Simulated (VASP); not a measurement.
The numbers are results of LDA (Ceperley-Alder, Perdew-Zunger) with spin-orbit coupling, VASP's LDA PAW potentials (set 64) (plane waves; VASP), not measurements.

VASP input:

POSCAR:
```
HfBe2
3.77950
  1.0000000000   0.0000000000   0.0000000000
 -0.5000000000   0.8660254002   0.0000000000
  0.0000000000   0.0000000000   0.8387246990
Hf Be
1 2
Cart
  0.0000000000   0.0000000000   0.0000000000
 -0.0000005000   0.5773505555   0.4193623495
  0.5000005000   0.2886748447   0.4193623495
```

**INCAR**
```
SYSTEM = HfBe2
PREC = Accurate
ENCUT = 300
EDIFF = 1E-6
NELM = 100
ALGO = Normal
LREAL = .FALSE.
LASPH = .TRUE.
ISMEAR = 0
SIGMA = 0.05
LMAXMIX = 6
LWAVE = .FALSE.
LCHARG = .FALSE.
ISIF = 2
LSORBIT = .TRUE.
LNONCOLLINEAR = .TRUE.
MAGMOM = 0.0 0.0 0.0 0.0 0.0 0.0 0.0 0.0 0.0
GGA_COMPAT = .FALSE.
LORBIT = 11
```

**KPOINTS**
```
Automatic
0
gamma
10 10 10
```

POTCAR, in this order: Hf_pv Be (LDA.64 set). Program: vasp_ncl.

Output

File OSZICAR:
```
       N       E                     dE             d eps       ncg     rms          rms(c)
DAV:   1     0.201496640275E+02    0.20150E+02   -0.52195E+03  4112   0.750E+02
DAV:   2    -0.208657206495E+02   -0.41015E+02   -0.39255E+02  4748   0.194E+02
DAV:   3    -0.222453486299E+02   -0.13796E+01   -0.13613E+01  4820   0.269E+01
DAV:   4    -0.222569932423E+02   -0.11645E-01   -0.11637E-01  4416   0.288E+00
DAV:   5    -0.222571310709E+02   -0.13783E-03   -0.13781E-03  4498   0.283E-01    0.558E+01
DAV:   6    -0.203463048950E+02    0.19108E+01   -0.43113E+00  4172   0.117E+01    0.378E+01
DAV:   7    -0.202097696052E+02    0.13654E+00   -0.12016E+00  4530   0.665E+00    0.185E+01
DAV:   8    -0.202110224668E+02   -0.12529E-02   -0.33240E-02  4592   0.120E+00    0.369E+00
DAV:   9    -0.201886775429E+02    0.22345E-01   -0.11936E-01  4142   0.200E+00    0.400E-01
DAV:  10    -0.201882905371E+02    0.38701E-03   -0.59030E-03  4142   0.531E-01    0.163E-01
DAV:  11    -0.201882354863E+02    0.55051E-04   -0.20276E-04  4488   0.101E-01    0.137E-01
DAV:  12    -0.201882342554E+02    0.12309E-05   -0.40380E-05  4420   0.388E-02    0.435E-02
DAV:  13    -0.201882340918E+02    0.16355E-06   -0.12126E-06  3534   0.846E-03
   1 F= -.20188234E+02 E0= -.20186821E+02  d E =-.282522E-02  mag=     0.0000    -0.0000    -0.0000
```

OUTCAR:
```
------------------------ aborting loop because EDIFF is reached ----------------------------------------
  FORCE on cell =-STRESS in cart. coord.  units (eV):
  Direction    XX          YY          ZZ          XY          YZ          ZX
  --------------------------------------------------------------------------------------
  Total       -1.3845661     -1.3845661     -1.5960347      0.0000000     -0.0000000     -0.0000000
  in kB      -56.5680457    -56.5680453    -65.2078372      0.0000000     -0.0000000     -0.0000000
  external PRESSURE =     -59.4479761 kB  Pullay stress =       0.0000000 kB
  volume of cell :       39.22
      direct lattice vectors                 reciprocal lattice vectors
     3.779500000  0.000000000  0.000000000     0.264585263  0.152758373  0.000000000
    -1.889750000  3.273143000  0.000000000     0.000000000  0.305516746  0.000000000
     0.000000000  0.000000000  3.169960000     0.000000000  0.000000000  0.315461394
 POSITION                                       TOTAL-FORCE (eV/Angst)
 -----------------------------------------------------------------------------------
      0.00000      0.00000      0.00000        -0.000000      0.000000     -0.000000
     -0.00000      2.18210      1.58498         0.000000      0.000000     -0.000000
      1.88975      1.09105      1.58498        -0.000000      0.000000      0.000000
 -----------------------------------------------------------------------------------
    total drift:                                0.000000     -0.000000      0.000000
  FREE ENERGIE OF THE ION-ELECTRON SYSTEM (eV)
  ---------------------------------------------------
  free  energy   TOTEN  =       -20.1882340918 eV

  energy  without entropy=      -20.1854088736  energy(sigma->0) =      -20.18682148

 total charge

# of ion       s       p       d       tot
------------------------------------------
    1        0.327   6.558   1.578   8.464
    2        0.453   0.679   0.000   1.133
    3        0.453   0.679   0.000   1.133
--------------------------------------------------
tot          1.234   7.917   1.578  10.730

 magnetization (x)

# of ion       s       p       d       tot
------------------------------------------
    1        0.000   0.000  -0.000  -0.000
    2       -0.000   0.000   0.000  -0.000
    3       -0.000   0.000   0.000   0.000
--------------------------------------------------
tot         -0.000   0.000  -0.000   0.000

 magnetization (y)

# of ion       s       p       d       tot
------------------------------------------
    1        0.000   0.000  -0.000   0.000
    2        0.000   0.000   0.000   0.000
    3        0.000   0.000   0.000   0.000
--------------------------------------------------
tot          0.000   0.000  -0.000   0.000

 magnetization (z)

# of ion       s       p       d       tot
------------------------------------------
    1        0.000   0.000  -0.000  -0.000
    2        0.000   0.000   0.000   0.000
    3        0.000   0.000   0.000   0.000
--------------------------------------------------
tot          0.000   0.000  -0.000  -0.000

 Ion:    1  E_soc:     -1.3709216

 Ion:    2  E_soc:     -0.0000021

 Ion:    3  E_soc:     -0.0000021
```
(Selected blocks of OUTCAR.)

File OUTCAR:
```
 val. band max:        4.3042570572   @ k =   0.1000  -0.0000   0.3000

 cond. band min:       4.3336154648   @ k =   0.4000   0.1000   0.2000


 Fermi energy:         4.3252540285

 k-point     1 :       0.0000    0.0000    0.0000
  band No.  band energies     occupation
      1     -30.1169      1.00000
      2     -30.1169      1.00000
      3     -23.2308      1.00000
      4     -23.2308      1.00000
      5     -23.0113      1.00000
      6     -23.0113      1.00000
      7      -3.5819      1.00000
      8      -3.5819      1.00000
      9       3.2151      1.00000
     10       3.2151      1.00000
     11       3.3704      1.00000
     12       3.3704      1.00000
     13       3.8962      1.00000
     14       3.8962      1.00000
     15       8.1321      0.00000
     16       8.1321      0.00000
     17       8.7073      0.00000
     18       8.7073      0.00000
     19       8.9521      0.00000
     20       8.9521      0.00000
     21       9.8766      0.00000
     22       9.8766      0.00000

 k-point     2 :       0.1000   -0.0000    0.0000
  band No.  band energies     occupation
      1     -30.1195      1.00000
      2     -30.1195      1.00000
      3     -23.2405      1.00000
      4     -23.2405      1.00000
      5     -23.0133      1.00000
      6     -23.0133      1.00000
      7      -3.4286      1.00000
      8      -3.4286      1.00000
      9       3.0288      1.00000
     10       3.0288      1.00000
     11       3.4104      1.00000
     12       3.4104      1.00000
     13       3.9042      1.00000
     14       3.9042      1.00000
     15       7.4576      0.00000
     16       7.4576      0.00000
     17       8.7753      0.00000
     18       8.7753      0.00000
     19       9.3805      0.00000
     20       9.3805      0.00000
     21       9.6930      0.00000
     22       9.6931      0.00000

 k-point     3 :       0.2000   -0.0000    0.0000
  band No.  band energies     occupation
      1     -30.1260      1.00000
...
```

HfBe2 is a metal in this run: the "val. band max" and "cond. band min" are only the levels on the k-mesh nearest the Fermi energy, not the edges of a gap.

At this cut-off the stress carries a Pulay error, which pulls relaxed volumes low.

The structure comes from a computed database's HfBe2 entry (P6/mmm); how it stands against other phases isn't given here. The cell was not relaxed at this level. The run is one of a series of settings (GGA_COMPAT = .FALSE., LNONCOLLINEAR = .TRUE., LSORBIT = .TRUE., MAGMOM = 0.0 0.0 0.0 0.0 0.0 0.0 0.0 0.0 0.0, program vasp_ncl against the base run), some of them coarse on purpose.
